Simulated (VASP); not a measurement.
The system is CF4, in a box.

```xyz
5
Lattice="12.5430 0.0000 0.0000 0.0000 13.0430 0.0000 0.0000 0.0000 13.5430" Properties=species:S:1:pos:R:3 pbc="T T T"
C     6.2715    6.5715    6.7715
F     5.1534    6.1274    6.1711
F     6.0249    6.7863    8.0757
F     7.2438    5.6515    6.6448
F     6.6639    7.7208    6.1944
```

Base run:

```yaml
Program: VASP 6.6.1
Functional: optB86b-vdW
Potentials_or_basis: VASP PAW PBE potentials, release 64 (C, F)
Cutoff: 400 eV
k_mesh: 1 × 1 × 1
Occupations: gaussian, width 0.01 eV
Spin: no spin polarisation
```

Its results: gap between the frontier levels 9.65 eV; largest force 0.090 eV/Å.

After a change of settings the same cell gave: gap between the frontier levels 9.77 eV; largest force 0.371 eV/Å. Which change was it?
A. functional from optB86b-vdW to PBEsol
B. functional from optB86b-vdW to LDA; potentials or basis from VASP PAW PBE potentials, release 64 (C, F) to VASP PAW LDA potentials, release 64 (C, F)
C. functional from optB86b-vdW to RPBE

C.

Caveats: the PAW data sets were made with another functional, which shifts forces and pressure a little.

Runs at the PBE level aren't shown here.

Timing: 6 timed runs behind this (inputs of 5 atoms) needed 13 s to 5.6 min of wall time each (median 23 s), on 4 MPI ranks of Intel Xeon 6975P-C (Granite Rapids). For example: LDA single point, 13 s; optB86b-vdW single point, 5.6 min. Each time covers all that its run computed. The hosts were shared with other jobs, which can slow a run.
